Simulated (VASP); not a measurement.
A convergence study with VASP on BaHfO3 (cubic perovskite): one setting is varied, all else stays as given below, so the limit is that of these other settings. Each run relaxes cell and ions from the cell shown. The basis is that of the starting cell, so low cut-offs carry a Pulay error.

```
BaHfO3
1.0
    4.17000     0.00000     0.00000
    0.00000     4.17000     0.00000
    0.00000     0.00000     4.17000
Ba Hf O
1 1 3
Cartesian
  0.00000   0.00000   0.00000
  2.08500   2.08500   2.08500
  2.08500   0.00000   2.08500
  0.00000   2.08500   2.08500
  2.08500   2.08500   0.00000
```

Calculation: PBE GGA, VASP's PBE PAW potentials (set 64) (plane waves; VASP). The tightest run used: 800 eV cut-off, 4×4×4 Γ-centred mesh, Gaussian smearing of 0.050 eV, potentials Ba_sv Hf_pv O.

Gaps are read on the run's mesh, which can miss a band edge.

| setting | relaxed volume (Å³/atom) | E (eV/atom) | gap on the mesh (eV) | plane waves |
|---|---|---|---|---|
| ENCUT = 250 | 12.175 | -9.4528 | 3.861 | 672 |
| ENCUT = 300 | 13.199 | -8.9164 | 3.752 | 872 |
| ENCUT = 350 | 13.982 | -8.7509 | 3.681 | 1108 |
| ENCUT = 400 | 14.476 | -8.7167 | 3.596 | 1357 |

Task: These are the cheaper rows. Estimate the results at ENCUT = 800, and how far the last row shown lies from them.

Result: 
```tsv
quantity	tightest run	last row shown is off by
relaxed volume (Å³/atom)	14.830	-0.354
E (eV/atom)	-8.7138	-0.0030
gap on the mesh (eV)	3.540	0.057
```

The compound is BaHfO3 in the cubic perovskite structure.
